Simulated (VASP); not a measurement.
# TiP (F-43m) in VASP: a series of runs, part 2 of 2

VASP 6.6.1. Earlier steps stand in the parts before.

### Step 4. Single point, PBE

File INCAR:

```
SYSTEM = TiP
  PREC = Accurate
  ENCUT = 520
  EDIFF = 1E-6
  ISMEAR = 0
  SIGMA = 0.1
  LREAL = .FALSE.
  LASPH = .TRUE.
  NELM = 100
  ALGO = Normal
  ISIF = 2
  LWAVE = .FALSE.
  LCHARG = .TRUE.
  GGA = PE
  LELF = .TRUE.
  LVHAR = .TRUE.
  NBANDS = 16
```

File KPOINTS:

```
regular mesh
0
G
  6 6 6
  0 0 0
```

File POSCAR:

```
TiP
1.0
    1.9602985268      1.1317788802      3.2116189815
   -1.9602985268      1.1317788802      3.2116189815
    0.0000000000     -2.2635577662      3.2116189794
Ti P
1 1
Direct
    0.7508394696      0.7508394696      0.7508394696
    0.0004039104      0.0004039104      0.0004039104
```

Potentials or basis: VASP PAW PBE potentials, release 64 (Ti_sv, P).

Run with:

```sh
$ cat potpaw_PBE.64/Ti_sv/POTCAR potpaw_PBE.64/P/POTCAR > POTCAR
$ mpirun -np 1 vasp_std > vasp.out
```

OUTCAR:

```text
SYSTEM = TiP
   PREC = Accurate
   ENCUT = 520
   EDIFF = 1E-6
   ISMEAR = 0
   LREAL = .FALSE.
   LASPH = .TRUE.
   NELM = 100
   ISIF = 2
   GGA = PE

 ion  position               nearest neighbor table
   1  0.751  0.751  0.751-   2 2.40   2 2.40   2 2.40   2 2.40
   2  0.000  0.000  0.000-   1 2.40   1 2.40   1 2.40   1 2.40

  LATTYP: Found a trigonal (rhomboedric) cell.
 ALAT       =     3.9291462470
 COS(alpha) =     0.5021734728

  Lattice vectors:

 A1 = (   1.9602985268,   1.1317788802,   3.2116189815)
 A2 = (  -1.9602985268,   1.1317788802,   3.2116189815)
 A3 = (   0.0000000000,  -2.2635577662,   3.2116189794)

Analysis of symmetry for initial positions (statically):
=====================================================================
 Subroutine PRICEL returns:
 Original cell was already a primitive cell.

 Routine SETGRP: Setting up the symmetry group for a
 trigonal (rhombohedral) supercell.

 Subroutine GETGRP returns: Found  6 space group operations
 (whereof  6 operations were pure point group operations)
 out of a pool of 12 trial point group operations.

The static configuration has the point symmetry C_3v.

Analysis of symmetry for dynamics (positions and initial velocities):
[... 163 lines left out ...]
 val. band max:        5.4262604702   @ k =   0.5000   0.3333   0.1667
 cond. band min:       5.4828268040   @ k =  -0.1667   0.1667   0.1667
 fundamental gap:      0.0565663338
 Fermi energy:         5.4671735618

 k-point     1 :       0.0000    0.0000    0.0000
  band No.  band energies     occupation
      1     -51.9561      2.00000
      2     -28.2038      2.00000
      3     -28.2026      2.00000
      4     -28.2026      2.00000
      5      -5.5742      2.00000
      6       2.7942      2.00000
[... 433 lines left out ...]
      3     -28.2221      2.00000
      4     -28.2172      2.00000
      5      -4.0964      2.00000
      6       1.6187      2.00000
[... 8 lines left out ...]
     15      13.2729      0.00000
     16      14.8711      0.00000

 [... further k-points ...]

------------------------ aborting loop because EDIFF is reached ----------------------------------------

  FORCE on cell =-STRESS in cart. coord.  units (eV):
  Direction    XX          YY          ZZ          XY          YZ          ZX
  --------------------------------------------------------------------------------------
  -------------------------------------------------------------------------------------
  Total        0.0187606      0.0187606     -0.0006232      0.0000000      0.0000000      0.0000000
  in kB        0.7030702      0.7030702     -0.0233549      0.0000000      0.0000000      0.0000000
  external PRESSURE =       0.4609285 kB  Pullay stress =       0.0000000 kB

 VOLUME and BASIS-vectors are now :
 -----------------------------------------------------------------------------
  energy-cutoff  :      520.00
  volume of cell :       42.75
      direct lattice vectors                 reciprocal lattice vectors
     1.960298527  1.131778880  3.211618982     0.255063192  0.147260803  0.103789813
    -1.960298527  1.131778880  3.211618982    -0.255063192  0.147260803  0.103789813
     0.000000000 -2.263557766  3.211618979     0.000000000 -0.294521605  0.103789813

 POSITION                                       TOTAL-FORCE (eV/Angst)
 -----------------------------------------------------------------------------------
      0.00000     -0.00000      7.23423         0.000000     -0.000000      0.000753
      0.00000     -0.00000      0.00389         0.000000      0.000000     -0.000753
 -----------------------------------------------------------------------------------
    total drift:                               -0.000000      0.000000     -0.000140

  FREE ENERGIE OF THE ION-ELECTRON SYSTEM (eV)
  ---------------------------------------------------
  free  energy   TOTEN  =       -14.2420920253 eV

  energy  without entropy=      -14.2304702522  energy(sigma->0) =      -14.23628114
```

OSZICAR:

```text
N       E                     dE             d eps       ncg     rms          rms(c)
DAV:   1     0.135552047684E+03    0.13555E+03   -0.80889E+03  1024   0.105E+03
DAV:   2    -0.359250164757E+01   -0.13914E+03   -0.13180E+03  1080   0.313E+02
DAV:   3    -0.167095264174E+02   -0.13117E+02   -0.12935E+02  1904   0.804E+01
DAV:   4    -0.171381711300E+02   -0.42864E+00   -0.42848E+00  1144   0.138E+01
DAV:   5    -0.171529531015E+02   -0.14782E-01   -0.14781E-01  1632   0.231E+00    0.113E+01
DAV:   6    -0.144289525841E+02    0.27240E+01   -0.11277E+01  1368   0.362E+01    0.549E+00
DAV:   7    -0.142453747454E+02    0.18358E+00   -0.17074E+00  1120   0.150E+01    0.320E+00
DAV:   8    -0.142720865291E+02   -0.26712E-01   -0.22063E-01  1424   0.534E+00    0.132E+00
DAV:   9    -0.142414788072E+02    0.30608E-01   -0.93237E-02  1168   0.380E+00    0.220E-01
DAV:  10    -0.142420289655E+02   -0.55016E-03   -0.45983E-03  1216   0.654E-01    0.247E-01
DAV:  11    -0.142426485256E+02   -0.61956E-03   -0.13961E-03  1392   0.393E-01    0.233E-01
DAV:  12    -0.142420851385E+02    0.56339E-03   -0.13413E-03  1288   0.454E-01    0.292E-02
DAV:  13    -0.142420916102E+02   -0.64717E-05   -0.63245E-05  1272   0.611E-02    0.403E-03
DAV:  14    -0.142420927955E+02   -0.11852E-05   -0.17876E-06  1240   0.120E-02    0.534E-03
DAV:  15    -0.142420920253E+02    0.77015E-06   -0.75170E-07   848   0.996E-03
   1 F= -.14242092E+02 E0= -.14236281E+02  d E =-.116218E-01
```

stdout:

```text
POSCAR found type information on POSCAR TiP
 POSCAR found :  2 types and       2 ions
 scaLAPACK will be used
 LDA part: xc-table for (Slater+PW92), standard interpolation
 POSCAR, INCAR and KPOINTS ok, starting setup
 FFT: planning ... GRIDC
 FFT: planning ... GRID_SOFT
 FFT: planning ... GRID
 WAVECAR not read
 entering main loop
```

It took 12 s on 1 thread of Intel Xeon 6975P-C (Granite Rapids), shared host; peak memory 0.17 GiB.

What came out:

| Property | Result |
| --- | --- |
| Free energy | -14.2421 eV |
| Pressure | 0.0 GPa |
| Band gap on the k mesh | none (metal or under the smearing width) |

Levels at points of the mesh, in eV from the Fermi level:
```csv
k point,band 5,band 6,band 7,band 8,band 9,band 10,band 11,band 12
"(0.00, 0.00, 0.00)",-11.04,-2.67,-2.65,-2.65,0.51,0.51,3.64,4.82
"(0.50, 0.00, 0.00)",-9.93,-4.17,-2.37,-2.36,0.77,0.79,0.92,3.03
"(0.50, 0.50, 0.00)",-9.56,-4.29,-1.87,-1.86,-0.60,1.08,1.17,1.46
"(0.50, 0.50, 0.50)",-9.94,-4.18,-2.35,-2.35,0.77,0.77,0.91,3.04
```

### Step 5. Relaxation of cell and atoms, PBE

This run uses another cell than the first one, of 13.96 Å³/atom, 0.653 times its volume.

File INCAR:

```
SYSTEM = TiP
  PREC = Accurate
  ENCUT = 600
  EDIFF = 1E-7
  ISMEAR = 0
  SIGMA = 0.1
  LREAL = .FALSE.
  LASPH = .TRUE.
  NELM = 100
  ALGO = Normal
  ISIF = 3
  LWAVE = .FALSE.
  LCHARG = .FALSE.
  GGA = PE
  IBRION = 2
  NSW = 90
  EDIFFG = -0.04
```

File KPOINTS:

```
Automatic mesh
0
G
  6 6 6
  0 0 0
```

File POSCAR:

```
TiP
1.0
    1.6983106500      0.9805201100      2.7942539900
   -1.6983106500      0.9805201100      2.7942539900
    0.0000000000     -1.9610402300      2.7942539900
Ti P
1 1
Direct
    0.7512433800      0.7512433800      0.7512433800
    0.0000000000      0.0000000000      0.0000000000
```

Run with:

```sh
$ cat potpaw_PBE.64/Ti_sv/POTCAR potpaw_PBE.64/P/POTCAR > POTCAR
$ mpirun -np 1 vasp_std > vasp.out
```

Run time: 39 s. Hardware: 1 thread of Intel Xeon 6975P-C (Granite Rapids), shared host; peak memory 0.17 GiB.

Results (log left out):

```
Free energy                            : -14.2356 eV
Relaxed volume                         : 21.36 Å³/atom
Relaxed cell                           : a = 3.937 Å, b = 3.937 Å, c = 3.937 Å, α = 59.55°, β = 59.55°, γ = 59.55°
Space group after relaxing (to 0.05 Å) : F-43m (No. 216)
Energy gained by relaxing              : 1359.9 meV/atom
Ionic steps                            : 6
Pressure after relaxing                : 0.0 GPa
Largest force after relaxing           : 0.006 eV/Å
Band gap on the k mesh                 : none (metal or under the smearing width)
```

Forces on the atoms (eV/Å):
```
Ti   0.000  0.000  0.006
P    0.000  0.000 -0.006
```

Stress tensor (GPa, compression positive):
```
 0.11  0.00  0.00
 0.00  0.11  0.00
 0.00  0.00 -0.16
```

The path:
| step | energy change (eV) | largest force (eV/Å) | pressure (GPa) | volume (Å³) |
| --- | --- | --- | --- | --- |
| 1 | 0.0000 | 0.0715 | 81.67 | 27.92 |
| 2 | -0.9068 | 0.0673 | -15.53 | 67.67 |
| 3 | -2.7124 | 0.0501 | -2.10 | 43.80 |
| 4 | -2.7188 | 0.0486 | -0.77 | 43.10 |
| 5 | -2.7197 | 0.0480 | 0.02 | 42.71 |
| 6 | -2.7198 | 0.0065 | 0.02 | 42.71 |

Final structure:
```yaml
crystal:
  lattice:
    - [1.95522, 1.12885, 3.22528]
    - [-1.95522, 1.12885, 3.22528]
    - [0.00000, -2.25769, 3.22528]
  atoms:
    - { symbol: Ti, position: [0.75127, 0.75127, 0.75127] }
    - { symbol: P, position: [0.99997, 0.99997, 0.99997] }
```

Levels at points of the mesh, in eV from the Fermi level:
```csv
k point,band 5,band 6,band 7,band 8,band 9,band 10,band 11,band 12
"(0.00, 0.00, 0.00)",-11.04,-2.70,-2.64,-2.64,0.51,0.51,3.64,4.82
"(0.50, 0.00, 0.00)",-9.93,-4.16,-2.38,-2.37,0.76,0.80,0.93,3.00
"(0.50, 0.50, 0.00)",-9.56,-4.29,-1.89,-1.84,-0.60,1.08,1.18,1.46
"(0.50, 0.50, 0.50)",-9.95,-4.20,-2.34,-2.34,0.77,0.77,0.89,3.05
```

Caveat: the k mesh is coarse (spacing up to 0.38 Å⁻¹), so the values aren't converged; the volume moved by over 15 % at a fixed basis, so the end points are rough.

### Step 6. Single point, PBE

This run uses another cell than the first one, of 13.96 Å³/atom, 0.653 times its volume.

File INCAR:

```
PREC = Accurate
ENCUT = 520
EDIFF = 1E-7
ISMEAR = 0
SIGMA = 0.1
LREAL = F
LASPH = T
NELM = 100
ALGO = Normal
ISIF = 2
LWAVE = F
LCHARG = F
GGA = PE
NBANDS = 16
```

File KPOINTS:

```
Automatic mesh
0
Gamma
  6 6 6
```

POSCAR is that of step 5.

Potentials or basis: VASP PAW PBE potentials, release 64 (Ti_sv, P).

Run with:

```sh
$ cat potpaw_PBE.64/Ti_sv/POTCAR potpaw_PBE.64/P/POTCAR > POTCAR
$ mpirun -np 1 vasp_std > vasp.out
```

Run time: 9 s. Hardware: 1 thread of Intel Xeon 6975P-C (Granite Rapids), shared host; peak memory 0.16 GiB.

It converged, with:

```yaml
Free_energy: -11.5159 eV
Pressure: 81.7 GPa
Largest_force: 0.072 eV/Å
Band_gap_on_the_k_mesh: none (metal or under the smearing width)
```

Forces on the atoms (eV/Å):
```
Ti   0.000  0.000  0.072
P    0.000  0.000 -0.072
```

Stress tensor (GPa, compression positive):
```
81.31  0.00  0.00
 0.00 81.31  0.00
 0.00  0.00 82.36
```

Levels at points of the mesh, in eV from the Fermi level:
```
           k point  band 4  band 5  band 6  band 7  band 8  band 9  band 10  band 11  band 12  band 13
(0.00, 0.00, 0.00)  -32.42  -12.30   -3.21   -3.14   -3.14    0.98     0.98     6.64     7.75     7.75
(0.50, 0.00, 0.00)  -32.45  -10.15   -4.88   -2.71   -2.70    1.61     1.68     2.22     5.26     5.38
(0.50, 0.50, 0.00)  -32.50   -9.38   -5.59   -1.24   -1.19   -1.11     2.42     2.66     2.71     2.75
(0.50, 0.50, 0.50)  -32.45  -10.17   -4.91   -2.66   -2.66    1.62     1.62     2.15     5.31     5.31
```

Caveat: the k mesh is coarse (spacing up to 0.38 Å⁻¹), so the values aren't converged; the pressure on the cell as given is tens of GPa.

### Step 7. Summary

```csv
task,cell,k mesh,cutoff (eV),mesh quality,gap on the mesh (eV),pressure (GPa),largest force (eV/Å)
single point,"F-43m, 21.38 Å³/atom",18 × 18 × 18,520,not flagged,none,0.0,-
relaxation of cell and atoms,relaxed,18 × 18 × 18,600,not flagged,none,0.0,-
single point,"R3m, 21.38 Å³/atom",6 × 6 × 6,520,not flagged,none,0.0,-
relaxation of cell and atoms,relaxed,6 × 6 × 6,600,coarse,none,0.0,0.01
single point,"R3m, 13.96 Å³/atom",6 × 6 × 6,520,coarse,none,81.7,0.07
```

Alike in all rows: level PBE; potentials or basis VASP PAW PBE potentials, release 64 (Ti_sv, P); no spin polarisation; smearing gaussian 0.1 eV.

Caveats: some runs use coarse meshes; the relaxation stopped at its first step, so nothing moved (some runs); the volume moved by over 15 % at a fixed basis, so the end points are rough (some runs); the pressure on the cell as given is tens of GPa (some runs).

Absolute energies hang on the potentials; compare differences alone.
